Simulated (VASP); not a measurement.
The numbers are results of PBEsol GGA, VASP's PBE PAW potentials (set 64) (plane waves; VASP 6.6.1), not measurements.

VASP ran on this input.

File KPOINTS:
```
Automatic mesh
0
Gamma
10 10 10
0 0 0
```

### POSCAR
```
HgSe
1
    0.0000000000     3.0716953938     3.0716953938
    3.0716953938     0.0000000000     3.0716953938
    3.0716953938     3.0716953938     0.0000000000
Hg Se
1 1
Direct
  0.0000000000   0.0000000000   0.0000000000
  0.2500000000   0.2500000000   0.2500000000
```

INCAR:
```
SYSTEM = HgSe
PREC = Accurate; ENCUT = 500; LREAL = .False.
LASPH = .True.
EDIFF = 1E-6; NELM = 100; ALGO = Normal
LMAXMIX = 6
ISMEAR = 1; SIGMA = 0.1
GGA = PS
IBRION = 2; NSW = 40; ISIF = 3
EDIFFG = -0.02
LWAVE = .False.; LCHARG = .False.
```

POTCAR, in this order: Hg Se (PBE.64 set). Program: vasp_std.

Output

OUTCAR:
```
 ion  position               nearest neighbor table
   1  0.000  0.000  0.000-   2 2.66   2 2.66   2 2.66   2 2.66
   2  0.250  0.250  0.250-   1 2.66   1 2.66   1 2.66   1 2.66
  LATTYP: Found a face centered cubic cell.
 ALAT       =     6.1433907876
 Subroutine PRICEL returns:
 Original cell was already a primitive cell.
 Subroutine GETGRP returns: Found 24 space group operations
The static configuration has the point symmetry T_d .
The dynamic configuration has the point symmetry T_d .
 Subroutine INISYM returns: Found 24 space group operations
 Subroutine IBZKPT returns following result:
 Found     47 irreducible k-points:

 Following reciprocal coordinates:
            Coordinates               Weight
  0.000000  0.000000  0.000000      1.000000
  0.100000  0.000000  0.000000      8.000000
  0.200000  0.000000  0.000000      8.000000
  0.300000  0.000000  0.000000      8.000000
  0.400000  0.000000  0.000000      8.000000
  0.500000  0.000000  0.000000      4.000000
  0.100000  0.100000  0.000000      6.000000
  0.200000  0.100000  0.000000     24.000000
  0.300000  0.100000  0.000000     24.000000
  0.400000  0.100000  0.000000     24.000000
  0.500000  0.100000  0.000000     24.000000
 -0.400000  0.100000  0.000000     24.000000
 -0.300000  0.100000  0.000000     24.000000
 -0.200000  0.100000  0.000000     24.000000
 -0.100000  0.100000  0.000000     12.000000
  0.200000  0.200000  0.000000      6.000000
  0.300000  0.200000  0.000000     24.000000
  0.400000  0.200000  0.000000     24.000000
  0.500000  0.200000  0.000000     24.000000
 -0.400000  0.200000  0.000000     24.000000
 -0.300000  0.200000  0.000000     24.000000
 -0.200000  0.200000  0.000000     12.000000
  0.300000  0.300000  0.000000      6.000000
  0.400000  0.300000  0.000000     24.000000
  0.500000  0.300000  0.000000     24.000000
 -0.400000  0.300000  0.000000     24.000000
 -0.300000  0.300000  0.000000     12.000000
  0.400000  0.400000  0.000000      6.000000
  0.500000  0.400000  0.000000     24.000000
 -0.400000  0.400000  0.000000     12.000000
  0.500000  0.500000  0.000000      3.000000
  0.300000  0.200000  0.100000     24.000000
  0.400000  0.200000  0.100000     48.000000
  0.500000  0.200000  0.100000     48.000000
 -0.400000  0.200000  0.100000     24.000000
  0.400000  0.300000  0.100000     24.000000
  0.500000  0.300000  0.100000     48.000000
 -0.400000  0.300000  0.100000     48.000000
 -0.300000  0.300000  0.100000     48.000000
 -0.200000  0.300000  0.100000     24.000000
   k-points           NKPTS =     47   k-points in BZ     NKDIM =     47   number of bands    NBANDS=     13
   number of dos      NEDOS =    301   number of ions     NIONS =      2
   total plane-waves  NPLWV =  32768
   dimension x,y,z NGX =    32 NGY =   32 NGZ =   32
   dimension x,y,z NGXF=    64 NGYF=   64 NGZF=   64
   ions per type =               1   1
   PREC   = accura    normal or accurate (medium, high low for compatibility)
   ISTART =      0    job   : 0-new  1-cont  2-samecut
   ICHARG =      2    charge: 1-file 2-atom 10-const
   ISPIN  =      1    spin polarized calculation?
   LNONCOLLINEAR =      F non collinear calculations
   LSORBIT =      F    spin-orbit coupling
   INIWAV =      1    electr: 0-lowe 1-rand  2-diag
   ENCUT  =  500.0 eV  36.75 Ry    6.06 a.u.   7.92  7.92  7.92*2*pi/ulx,y,z
   NELM   =    100;   NELMIN=  2; NELMDL= -5     # of ELM steps
   EDIFF  = 0.1E-05   stopping-criterion for ELM
   LREAL  =      F    real-space projection
   NLSPLINE    = F    spline interpolate recip. space projectors
   LMAXMIX     =    6 max onsite mixed and CHGCAR
...
```

**OSZICAR**
```
       N       E                     dE             d eps       ncg     rms          rms(c)
DAV:   1     0.110271758550E+03    0.11027E+03   -0.84907E+03  1238   0.119E+03
DAV:   2    -0.296028680106E+00   -0.11057E+03   -0.10488E+03  1342   0.276E+02
DAV:   3    -0.509529794492E+01   -0.47993E+01   -0.47751E+01  1502   0.588E+01
DAV:   4    -0.512143129422E+01   -0.26133E-01   -0.26130E-01  1302   0.443E+00
DAV:   5    -0.512157647554E+01   -0.14518E-03   -0.14518E-03  1452   0.315E-01    0.770E+00
DAV:   6    -0.482490759885E+01    0.29667E+00   -0.63654E-01  1664   0.126E+01    0.599E+00
DAV:   7    -0.481300174227E+01    0.11906E-01   -0.12977E-01  1297   0.302E+00    0.271E+00
DAV:   8    -0.481066351437E+01    0.23382E-02   -0.17019E-02  1287   0.190E+00    0.213E-01
DAV:   9    -0.481035567175E+01    0.30784E-03   -0.21779E-03  1392   0.753E-01    0.677E-02
DAV:  10    -0.481034671332E+01    0.89584E-05   -0.16014E-04  1312   0.165E-01    0.301E-02
DAV:  11    -0.481035372775E+01   -0.70144E-05   -0.46522E-05  1327   0.885E-02    0.210E-02
DAV:  12    -0.481035202314E+01    0.17046E-05   -0.84704E-06  1325   0.427E-02    0.623E-03
DAV:  13    -0.481035205239E+01   -0.29253E-07   -0.67654E-07   646   0.626E-03
   1 F= -.48103521E+01 E0= -.48104205E+01  d E =-.481035E+01
```

**OUTCAR**
```
------------------------ aborting loop because EDIFF is reached ----------------------------------------
  FORCE on cell =-STRESS in cart. coord.  units (eV):
  Direction    XX          YY          ZZ          XY          YZ          ZX
  --------------------------------------------------------------------------------------
  Total        0.0100460      0.0100460      0.0100460      0.0000000      0.0000000     -0.0000000
  in kB        0.2776756      0.2776756      0.2776756      0.0000000      0.0000000     -0.0000000
  external PRESSURE =       0.2776756 kB  Pullay stress =       0.0000000 kB
  volume of cell :       57.96
      direct lattice vectors                 reciprocal lattice vectors
     0.000000000  3.071695394  3.071695394    -0.162776557  0.162776557  0.162776557
     3.071695394  0.000000000  3.071695394     0.162776557 -0.162776557  0.162776557
     3.071695394  3.071695394  0.000000000     0.162776557  0.162776557 -0.162776557
  FREE ENERGIE OF THE ION-ELECTRON SYSTEM (eV)
  ---------------------------------------------------
  free  energy   TOTEN  =        -4.8103520524 eV

  energy  without entropy=       -4.8105572765  energy(sigma->0) =       -4.81042046

 reached required accuracy - stopping structural energy minimisation
```
(Selected blocks of OUTCAR.)

**OUTCAR**
```
 val. band max:        1.2259981406   @ k =   0.1000   0.0000   0.0000

 cond. band min:       1.3257949364   @ k =   0.0000   0.0000   0.0000


 Fermi energy:         1.3190860839

 k-point     1 :       0.0000    0.0000    0.0000
  band No.  band energies     occupation
      1     -11.9572      2.00000
      2      -5.6699      2.00000
      3      -5.6699      2.00000
      4      -5.6699      2.00000
      5      -4.9685      2.00000
      6      -4.9685      2.00000
      7       0.2564      2.00000
      8       1.3258      0.88673
      9       1.3258      0.88673
     10       1.3258      0.88673
     11       6.7811      0.00000
     12       6.7811      0.00000
     13       6.7811      0.00000

 k-point     2 :       0.1000    0.0000    0.0000
  band No.  band energies     occupation
      1     -11.9163      2.00000
      2      -5.6534      2.00000
      3      -5.6510      2.00000
      4      -5.6510      2.00000
      5      -4.9701      2.00000
      6      -4.9701      2.00000
      7      -0.3357      2.00000
      8       1.2260      2.03277
      9       1.2260      2.03277
     10       1.7438     -0.00000
     11       6.4942      0.00000
     12       6.9214      0.00000
     13       6.9214      0.00000

 k-point     3 :       0.2000    0.0000    0.0000
  band No.  band energies     occupation
      1     -11.8071      2.00000
      2      -5.6038      2.00000
      3      -5.6038      2.00000
      4      -5.5804      2.00000
      5      -4.9699      2.00000
      6      -4.9699      2.00000
      7      -1.3588      2.00000
      8       0.9796      2.00002
      9       0.9796      2.00002
     10       2.1993     -0.00000
     11       6.3931      0.00000
     12       7.2278      0.00000
     13       7.2278      0.00000

 k-point     4 :       0.3000    0.0000    0.0000
  band No.  band energies     occupation
      1     -11.6676      2.00000
      2      -5.5524      2.00000
      3      -5.5524      2.00000
...
```

Unless said otherwise, spin-orbit coupling is left out, though it shifts the bands of the heavy elements here.

The compound is HgSe in the zinc blende structure. It was relaxed first.
